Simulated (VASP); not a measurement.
VASP runs on Ta₂N (space group P-3m1) share one base input (PBE GGA, plane waves, VASP's PBE PAW potentials (set 64)) and change the settings named in each case.

File KPOINTS:
```
Automatic mesh
0
Gamma
14 14 8
0 0 0
```

### POSCAR
```
Ta2N
1
    3.0854670000     0.0000000000     0.0000000000
   -1.5427330000     2.6720930000     0.0000000000
    0.0000000000     0.0000000000     4.8269850000
Ta N
2 1
Direct
  0.6666670000   0.3333330000   0.7452900000
  0.3333330000   0.6666670000   0.2547100000
  0.0000000000   0.0000000000   0.0000000000
```

INCAR:
```
SYSTEM  =  Ta2N
PREC  =  Accurate; ENCUT  =  400; LREAL  =  .False.
LASPH  =  .True.
EDIFF  =  1E-6; NELM  =  100; ALGO  =  Normal
LMAXMIX  =  6
ISMEAR  =  -1; SIGMA  =  0.136
GGA  =  PE
ISIF  =  2
LWAVE  =  .False.; LCHARG  =  .False.
```

POTCAR, in this order: Ta_pv N (PBE.64 set). Program: vasp_std.

```csv
change,E(σ→0) (eV/atom),pressure (GPa),largest force (eV/Å),−TS (eV)
base run,-11.4547,5.26,0.190,-0.0732
"GGA removed, POTCAR Ta_pv N (LDA.64 set)",-12.5468,-7.70,0.235,-0.0731
"GGA_COMPAT = .FALSE., LNONCOLLINEAR = .TRUE., LSORBIT = .TRUE., MAGMOM = 0.0 0.0 0.0 0.0 0.0 0.0 0.0 0.0 0.0, program vasp_ncl",-11.9141,5.56,0.190,-0.0732
KPOINTS 6×6×3 Γ-centred mesh,___,___,___,___
"LDAU = .TRUE., LDAUJ = 0 0, LDAUL = 2 -1, LDAUTYPE = 2, LDAUU = 4.0 0",-9.0536,17.29,0.699,-0.0739
```

Problem. Complete the blanks.

Solution. 
- KPOINTS 6×6×3 Γ-centred mesh, E(σ→0) (eV/atom): -11.4531
- KPOINTS 6×6×3 Γ-centred mesh, pressure (GPa): 5.26
- KPOINTS 6×6×3 Γ-centred mesh, largest force (eV/Å): 0.176
- KPOINTS 6×6×3 Γ-centred mesh, −TS (eV): -0.0770

Energies of different potentials or functionals have different zeros. At this cut-off the stress carries a Pulay error, which pulls relaxed volumes low.

The structure comes from a computed database's Ta2N entry; how it stands against other phases isn't given here. The cell was not relaxed at this level, forces remain on its atoms, and it may have been scaled. The electron count is odd and the run is not spin-polarised, which forces a metal. VASP warned that the highest band is occupied, so more bands are needed.
